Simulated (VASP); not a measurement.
# Al11Ga7N18 (P1) in VASP: single point with PBE0

Aim: the single point of Al11Ga7N18 with PBE0.

Everything below comes from runs of VASP 6.6.1. Logs are shortened: lines on timing, memory, paths and dates and some standing lists are left out, and cuts for length are marked.

## Step 1: The cell of the first run

The typed cell holds 72 atoms: a = 9.426 Å, b = 9.426 Å, c = 10.122 Å, α = 90.00°, β = 90.00°, γ = 120.00°.

## Step 2: Single point, PBE0

File POSCAR:

```
Al11Ga7N18
1.0
    9.4257000000      0.0000000000      0.0000000000
   -4.7128500000      8.1628956485      0.0000000000
    0.0000000000      0.0000000000     10.1218000000
Al N Ga
22 36 14
Direct
    0.0021115218      0.0013871107      0.0010669987
    0.1126931412      0.2239505512      0.2473344657
    0.1123273146      0.2244994193      0.7537740935
    1.0011406860      0.3347017700     -0.0005547534
    0.1120888639      0.5566346187      0.2495060947
    0.1101971957      0.5551679446      0.7517011435
    0.9998881788      0.6667978124      1.0018886527
    0.1123947917      0.8896582348      0.2486284054
    0.3329653122      0.0010547443      0.0023270768
    0.4436567222      0.2224305697      0.2487581043
    0.3336922316      1.0011537100      0.4984113265
    0.4447519684      0.2235130522      0.7528405758
    0.3333849723      0.3332711289      1.0007927789
    0.4440650191      0.5557224855      0.2517987960
    0.4435559602      0.5545092073      0.7495038558
    0.4423016729      0.8883228219      0.2514843449
    0.3331518675      0.6667792032      0.4998981313
    0.7790111718      0.2252742341      0.7524834688
    0.6661787953      0.3345340040      0.9994968575
    0.7774251706      0.5560030517      0.2495176139
    0.7778259451      0.5550240835      0.7516550807
    0.6658770649      0.6657292125      0.5006046528
    0.1115901746      0.2234707082      0.0584504111
    1.0055190256      0.0037401924      0.3050850945
    0.1116620889      0.2229729426      0.5662021497
    0.0025920269      0.0050416371      0.8138513429
    0.1067855162      0.5535273030      0.0615211793
    1.0046840851      0.3358703748      0.3070357487
    0.1156570634      0.5588232565      0.5634284520
    1.0005770066      0.3346661140      0.8108928568
    0.1112202411      0.8890637771      0.0597054922
    1.0000424100      0.6671013665      0.3045133064
    0.1159927321      0.8916111699      0.5585309473
   -0.0021367267      0.6628176398      0.8128282080
    0.4447982378      0.2231775505      0.0595815962
    0.3332621095      1.0014779071      0.3089593237
    0.4417142306      0.2177734185      0.5640559673
    0.3359093937      0.0049275606      0.8151141897
    0.4421729688      0.5515402430      0.0639300448
    0.3329229824      0.3329982242      0.3057238277
    0.4462084674      0.5602150378      0.5605495121
    0.3343959576      0.3348755753      0.8113129656
    0.4417786588      0.8909192903      0.0636587659
    0.3326432347      0.6664839069      0.3103245906
    0.4392279456      0.8872106314      0.5551012653
    0.3315450526      0.6629765882      0.8073507641
    0.7802806015      0.2277068686      0.0546753356
    0.6630715861      0.9993212805      0.3071415814
    0.7783004053      0.2235263463      0.5648012600
    0.6679878254      0.0043180370      0.8070836362
    0.7796222424      0.5535799768      0.0614252980
    0.6640373497      0.3358120787      0.3073942911
    0.7766121581      0.5586061441      0.5635077201
    0.6664866132      0.3344280105      0.8105955541
    0.7816422132      0.8908395463      0.0572166636
    0.6644920080      0.6620091758      0.3118642972
    0.7765848381      0.8853467734      0.5567167553
    0.6639009106      0.6623350439      0.8066429379
    0.0016468554      0.0015172636      0.4981642365
    0.0012703041      0.3348109384      0.5005842136
    1.0004275003      0.6670894455      0.4986239284
    0.1116890799      0.8895075221      0.7513606094
    0.3336072564      0.3337511884      0.5000030210
    0.3322975888      0.6663824397      1.0002326392
    0.4430303720      0.8894555899      0.7480174521
    0.6658118379      0.0006840147     -0.0013799283
    0.7784428882      0.2244172547      0.2469602118
    0.6661272922      0.0005742887      0.4990791427
    0.6659087352      0.3341261097      0.5007099077
    0.6662831304      0.6652180519     -0.0009369690
    0.7775548143      0.8877038658      0.2489404192
    0.7788081491      0.8895275062      0.7489407489
```

File INCAR.step1:

```
PREC = Accurate
ENCUT = 520
EDIFF = 1E-5
ISMEAR = 0
SIGMA = 0.025
LREAL = Auto
LASPH = True
NELM = 100
ALGO = Normal
ISIF = 2
LWAVE = True
LCHARG = False
GGA = PE
NBANDS = 256
LUSENCCL = False
```

File INCAR.step2:

```
PREC = Accurate
ENCUT = 520
EDIFF = 1E-6
ISMEAR = 0
SIGMA = 0.025
LREAL = Auto
LASPH = True
NELM = 100
ALGO = Normal
ISIF = 2
LWAVE = False
LCHARG = False
GGA = PE
LHFCALC = True
AEXX = 0.25
PRECFOCK = Fast
ISTART = 1
NBANDS = 256
LUSENCCL = False
```

File KPOINTS:

```
regular mesh
0
Gamma
  1 1 1
```

Potentials or basis: VASP PAW PBE potentials, release 64 (Al, N, Ga_d).

On the command line:

```console
$ cat potpaw_PBE.64/Al/POTCAR potpaw_PBE.64/N/POTCAR potpaw_PBE.64/Ga_d/POTCAR > POTCAR
$ cp INCAR.step1 INCAR
$ mpirun -np 1 vasp_gam > vasp.out
$ cp INCAR.step2 INCAR
$ mpirun -np 1 vasp_gam > vasp.out
```

OUTCAR:

```text
PREC = Accurate
   ENCUT = 520
   EDIFF = 1E-6
   ISMEAR = 0
   LREAL = Auto
   LASPH = True
   NELM = 100
   ISIF = 2
   GGA = PE
   LHFCALC = True
   AEXX = 0.25
   PRECFOCK = Fast
   ISTART = 1

 ion  position               nearest neighbor table
   1  0.002  0.001  0.001-  55 1.89  26 1.90  31 1.90  23 1.90   2 3.08   8 3.09   3 3.10  71 3.11
                            62 3.11   9 3.12  13 3.13  72 3.14   7 3.14   4 3.15
   2  0.113  0.224  0.247-  24 1.89  40 1.89  28 1.89  23 1.91  13 3.08   1 3.08   4 3.10  59 3.12
                            14 3.13  10 3.13  63 3.13   5 3.14  60 3.14   8 3.15
   3  0.112  0.224  0.754-  26 1.89  25 1.90  30 1.90  42 1.90   4 3.07  13 3.08   1 3.10  15 3.12
                             6 3.13  60 3.14  12 3.14  63 3.14  18 3.15
   4  0.001  0.335  0.999-  47 1.89  27 1.89  23 1.91  30 1.91   3 3.07   6 3.09  18 3.09  67 3.10
                             2 3.10   5 3.11  64 3.12   7 3.14  13 3.14   1 3.15  19 3.16
   5  0.112  0.557  0.250-  28 1.89  32 1.90  44 1.90  27 1.90   7 3.09  64 3.10  61 3.11  17 3.11
                             4 3.11  16 3.12  60 3.12  14 3.13   8 3.14  67 3.14   2 3.14  20 3.15
   6  0.110  0.555  0.752-  46 1.89  30 1.90  34 1.90  29 1.91   4 3.09  64 3.10   7 3.11  60 3.11
                            18 3.12   3 3.13  17 3.13  21 3.13  61 3.14  15 3.15
   7  1.000  0.667  0.002-  27 1.90  51 1.90  31 1.91  34 1.91   8 3.09   5 3.09  20 3.10   6 3.11
                            21 3.11  62 3.12  64 3.14   4 3.14  70 3.14  19 3.14   1 3.14   9 3.15
   8  0.112  0.890  0.249-  24 1.89  32 1.90  36 1.90  31 1.91   9 3.08   7 3.09   1 3.09  11 3.11
                            59 3.11  61 3.12  16 3.12  10 3.13   5 3.14   2 3.15  20 3.15
   9  0.333  0.001  0.002-  43 1.89  38 1.90  31 1.90  35 1.90   8 3.08  10 3.08  16 3.11  12 3.11
[... 70 lines left out ...]
  63  0.334  0.334  0.500-  25 1.93  37 1.94  41 1.95  40 1.97  14 3.10  15 3.10  10 3.12   2 3.13
                            22 3.13  12 3.13  11 3.14   3 3.14  17 3.14
  64  0.332  0.666  0.000-  43 1.94  27 1.94  39 1.94  46 1.95   5 3.10   6 3.10  16 3.12  15 3.12
                             4 3.12  14 3.13   7 3.14
  65  0.443  0.889  0.748-  50 1.93  38 1.94  46 1.94  45 1.95  17 3.10  11 3.10  12 3.14
  66  0.666  0.001  0.999-  55 1.94  47 1.94  50 1.94  43 1.94  18 3.09   9 3.14
  67  0.778  0.224  0.247-  48 1.94  52 1.94  28 1.94  47 1.95  19 3.09   4 3.10  20 3.13   5 3.14

  68  0.666  0.001  0.499-  57 1.93  45 1.94  49 1.94  48 1.94  16 3.10  11 3.14  17 3.14
  69  0.666  0.334  0.501-  49 1.93  37 1.94  53 1.94  52 1.96  21 3.12  20 3.12  22 3.13  12 3.13
                            18 3.13  10 3.13  11 3.14
  70  0.666  0.665  0.999-  55 1.93  51 1.94  39 1.94  58 1.95  21 3.09  20 3.11  15 3.11  19 3.12
                            13 3.13  14 3.14   7 3.14
  71  0.778  0.888  0.249-  48 1.94  55 1.94  24 1.95  56 1.95   1 3.11  20 3.13  22 3.13  14 3.14

  72  0.779  0.890  0.749-  50 1.93  26 1.94  58 1.94  57 1.95  22 3.11   1 3.14

  LATTYP: Found a hexagonal cell.
 ALAT       =     9.4257000000
 C/A-ratio  =     1.0738512790

  Lattice vectors:

 A1 = (   9.4257000000,   0.0000000000,   0.0000000000)
 A2 = (  -4.7128500000,   8.1628956485,   0.0000000000)
 A3 = (   0.0000000000,   0.0000000000,  10.1218000000)

Analysis of symmetry for initial positions (statically):
=====================================================================
 Subroutine PRICEL returns:
 Original cell was already a primitive cell.

 Routine SETGRP: Setting up the symmetry group for a
 hexagonal supercell.

 Subroutine GETGRP returns: Found  1 space group operations
 (whereof  1 operations were pure point group operations)
 out of a pool of 24 trial point group operations.

The static configuration has the point symmetry C_1 .

Analysis of symmetry for dynamics (positions and initial velocities):
=====================================================================
 Subroutine PRICEL returns:
 Original cell was already a primitive cell.

 Routine SETGRP: Setting up the symmetry group for a
 hexagonal supercell.

 Subroutine GETGRP returns: Found  1 space group operations
[... 204 lines left out ...]
   dimension x,y,z NGX =    70 NGY =   70 NGZ =   80
   dimension x,y,z NGXF=   140 NGYF=  140 NGZF=  160
   ions per type =              22  36  14
   NGX,Y,Z   is equivalent  to a cutoff of  12.35, 12.35, 13.14 a.u.
   NGXF,Y,Z  is equivalent  to a cutoff of  24.69, 24.69, 26.28 a.u.
 SYSTEM =  unknown system
   PREC   = accura    normal or accurate (medium, high low for compatibility)
   ISTART =      1    job   : 0-new  1-cont  2-samecut
   ICHARG =      0    charge: 1-file 2-atom 10-const
   ISPIN  =      1    spin polarized calculation?
   LNONCOLLINEAR =      F non collinear calculations
   LSORBIT =      F    spin-orbit coupling
   LASPH  =      T    aspherical Exc in radial PAW
   ENCUT  =  520.0 eV  38.22 Ry    6.18 a.u.  17.53 17.53 18.82*2*pi/ulx,y,z
   NELM   =    100;   NELMIN=  2; NELMDL=  0     # of ELM steps
   EDIFF  = 0.1E-05   stopping-criterion for ELM
   LREAL  =      T    real-space projection
   EDIFFG = 0.1E-04   stopping-criterion for IOM
   NSW    =      0    number of steps for IOM
   IBRION =     -1    ionic relax: 0-MD 1-quasi-New 2-CG
   NFREE  =      0    steps in history (QN), initial steepest desc. (CG)
   ISIF   =      2    stress and relaxation
   ISYM   =      3    0-nonsym 1-usesym 2-fastsym
   POTIM  = 0.5000    time-step for ionic-motion
   TEBEG  =    0.0;   TEEND  =   0.0 temperature during run
   PSTRESS=    0.0 pullay stress
   NELECT =     428.0000    total number of electrons
   NUPDOWN=      -1.0000    fix difference up-down
   EMIN   =  10.00;   EMAX   =-10.00  energy-range for DOS
   EFERMI =   0.00;   METHOD = LEGACY
   ISMEAR =     0;   SIGMA  =   0.03  broadening in eV -4-tet -1-fermi 0-gaus
   EFERMI_NEDOS =   21; number of points for ismear=-14 and -15
   IALGO  =     38    algorithm
   IMIX   =      1    mixing-type and parameters
     AMIX     =   0.40;   BMIX     =  1.00
     AMIX_MAG =   1.60;   BMIX_MAG =  1.00
  volume/ion in A,a.u.               =      10.82        72.99
  Fermi-wavevector in a.u.,A,eV,Ry     =   1.340965  2.534057 24.465833  1.798188
  Thomas-Fermi vector in A             =   2.469236
   LORBIT       =      0    0 simple, 1 ext, 2 COOP (PROOUT), +10 PAW based schemes
   GGA     = PE    functional components
   LHFCALC =     T    Hartree Fock is set to
   PRECFOCK=fast      Normal, Fast or Accurate (Low or Medium for compatibility)
   ENCUT4O =  -1.0   cutoff for four orbital integrals eV
   NKREDX  =     1    reduce k-point grid by
   NKREDY  =     1    reduce k-point grid by
   NKREDZ  =     1    reduce k-point grid by
   AEXX    =    0.2500 exact exchange contribution
   HFSCREEN=    0.0000 screening length (either q_TF or 0.3 A-1)
   HFSCREENC=   0.0000 screening length for correlation (either q_TF or 0.3 A-1)
   ENCUTFOCK=  -1.0 apply spherical cutoff to Coloumb kernel
   IVDW    =     0    specifies the selected vdW correction
   LEPSILON=     F    determine dielectric tensor
   LRPA    =     F    only Hartree local field effects (RPA)
 non-spin polarized calculation
 Gauss-broadening in eV      SIGMA  =   0.03
  energy-cutoff  :      520.00
  volume of cell :      778.78
 maximum number of plane-waves:     10498
 NGX is ok and might be reduce to    70
  NGX = 36; NGY = 36; NGZ = 40

 number of electron     428.0000034 magnetization

 Free energy of the ion-electron system (eV)
  ---------------------------------------------------
  ext. energy  EPLUGINS =         0.00000000
  ---------------------------------------------------
  free energy    TOTEN  =      -621.94362561 eV

  energy without entropy =     -621.94362561  energy(sigma->0) =     -621.94362561

 E-fermi :   4.7556     XC(G=0):  -8.8211

 val. band max:        4.5987033293   @ k =   0.0000   0.0000   0.0000
 cond. band min:       9.9476629361   @ k =   0.0000   0.0000   0.0000
 fundamental gap:      5.3489596068
 Fermi energy:         4.7556010247

 k-point     1 :       0.0000    0.0000    0.0000
  band No.  band energies     occupation
      1     -12.4770      2.00000
      2     -11.9160      2.00000
      3     -11.8829      2.00000
      4     -11.8566      2.00000
      5     -11.8360      2.00000
      6     -11.8039      2.00000
[... 218 lines left out ...]
    225      12.1869      0.00000
    226      12.1961      0.00000
 [bands above 226 left out]

------------------------ aborting loop because EDIFF is reached ----------------------------------------

  FORCE on cell =-STRESS in cart. coord.  units (eV):
  Direction    XX          YY          ZZ          XY          YZ          ZX
  --------------------------------------------------------------------------------------
  -------------------------------------------------------------------------------------
  Total       -4.0912985     -4.2627637    -11.0451642      0.0076765     -0.0763830     -0.0185340
  in kB       -8.4169769     -8.7697303    -22.7230775      0.0157928     -0.1571417     -0.0381298
  external PRESSURE =     -13.3032616 kB  Pullay stress =       0.0000000 kB

 VOLUME and BASIS-vectors are now :
 -----------------------------------------------------------------------------
  energy-cutoff  :      520.00
  volume of cell :      778.78
      direct lattice vectors                 reciprocal lattice vectors
     9.425700000  0.000000000  0.000000000     0.106092916  0.061252774 -0.000000000
    -4.712850000  8.162895648  0.000000000     0.000000000  0.122505547  0.000000000
     0.000000000  0.000000000 10.121800000     0.000000000 -0.000000000  0.098796657

 POSITION                                       TOTAL-FORCE (eV/Angst)
 -----------------------------------------------------------------------------------
      0.01337      0.01132      0.01080         0.013299      0.040668      0.034224
      0.00677      1.82808      2.50347         0.029506      0.017273     -0.033114
      0.00073      1.83257      7.62955        -0.003506      0.011115      0.031968
     -1.56665      2.73214     10.11618        -0.008640      0.000208      0.014725
     -1.56682      4.54375      2.52545         0.015702     -0.005838     -0.044878
     -1.57774      4.53178      7.60857         0.012084     -0.035642      0.009639
[... 64 lines left out ...]
      3.14538      7.24623      2.51973         0.011045      0.006031      0.027594
      3.14860      7.26112      7.58063         0.017088      0.001942      0.032231
 -----------------------------------------------------------------------------------
    total drift:                               -0.007332     -0.002905     -0.048910

  FREE ENERGIE OF THE ION-ELECTRON SYSTEM (eV)
  ---------------------------------------------------
  free  energy   TOTEN  =      -621.9436256115 eV

  energy  without entropy=     -621.9436256115  energy(sigma->0) =     -621.94362561
```

It took 8.6 min on 1 × NVIDIA H100 80GB with 1 thread of AMD EPYC 7R13 (Zen 3), shared host; peak memory 1.6 GiB.

Results:

| Quantity | Value |
| --- | --- |
| Free energy | -621.9436 eV |
| Pressure | -1.3 GPa |
| Largest force | 0.142 eV/Å |
| Band gap on the k mesh | 5.35 eV |

Forces on the atoms (eV/Å):
```
Al   0.013  0.041  0.034
Al   0.030  0.017 -0.033
Al  -0.004  0.011  0.032
Al  -0.009  0.000  0.015
Al   0.016 -0.006 -0.045
Al   0.012 -0.036  0.010
Al   0.000 -0.033  0.032
Al   0.028  0.016 -0.028
Al  -0.009  0.046  0.042
Al  -0.014  0.019 -0.040
Al  -0.009  0.003  0.000
Al   0.001  0.023  0.034
Al   0.009 -0.011  0.036
Al  -0.016 -0.063 -0.018
Al  -0.006 -0.027 -0.012
Al  -0.035  0.002  0.012
Al   0.001  0.014  0.001
Al   0.004  0.030  0.044
Al   0.001 -0.004  0.027
Al  -0.002 -0.025 -0.040
Al   0.007 -0.038  0.006
Al  -0.022  0.011  0.010
N   -0.012 -0.014 -0.009
N    0.079  0.040 -0.048
N   -0.025 -0.031  0.088
N   -0.021  0.076  0.022
N   -0.088 -0.033  0.005
N    0.107  0.051 -0.033
N    0.079  0.048  0.040
N    0.014  0.004 -0.038
N   -0.009  0.001 -0.020
N   -0.016  0.012 -0.061
N    0.084  0.054 -0.034
N   -0.007 -0.093  0.014
N    0.003 -0.013 -0.013
N    0.010 -0.026  0.019
N    0.018 -0.118  0.077
N    0.019  0.085  0.033
N    0.008 -0.056  0.041
N   -0.014  0.011 -0.067
N    0.024  0.119  0.018
N   -0.015  0.003 -0.027
N   -0.076  0.050  0.051
N    0.014  0.020 -0.006
N   -0.092 -0.048 -0.073
N    0.009 -0.091 -0.059
N   -0.002  0.089 -0.067
N   -0.098 -0.063 -0.065
N    0.010 -0.010  0.064
N    0.010  0.083 -0.089
N    0.087 -0.039  0.011
N   -0.080  0.057 -0.052
N   -0.107  0.055  0.045
N   -0.006  0.001 -0.037
N    0.100  0.047 -0.051
N    0.006 -0.089  0.039
N    0.003 -0.111 -0.076
N    0.000 -0.078 -0.061
Ga   0.023  0.028  0.020
Ga   0.034 -0.014  0.030
Ga   0.006  0.032  0.020
Ga   0.014  0.014  0.035
Ga   0.009 -0.005 -0.011
Ga  -0.013 -0.044  0.051
Ga  -0.025  0.005  0.006
Ga  -0.021  0.066  0.053
Ga  -0.023  0.008 -0.018
Ga  -0.024  0.011  0.022
Ga  -0.027 -0.028  0.011
Ga   0.007 -0.063  0.024
Ga   0.011  0.006  0.028
Ga   0.017  0.002  0.032
```

Stress tensor (GPa, compression positive):
```
-0.84  0.00  0.00
 0.00 -0.88 -0.02
 0.00 -0.02 -2.27
```

Levels at points of the mesh, in eV from the valence-band top:
```tsv
k point	band 210	band 211	band 212	band 213	band 214	band 215	band 216	band 217	band 218	band 219
(0.00, 0.00, 0.00)	-0.49	-0.46	-0.15	-0.12	0.00	5.35	7.04	7.07	7.41	7.44
```

Caveat: the k points lie up to 0.77 Å⁻¹ apart; the PAW data sets were made with another functional, which shifts forces and pressure a little.
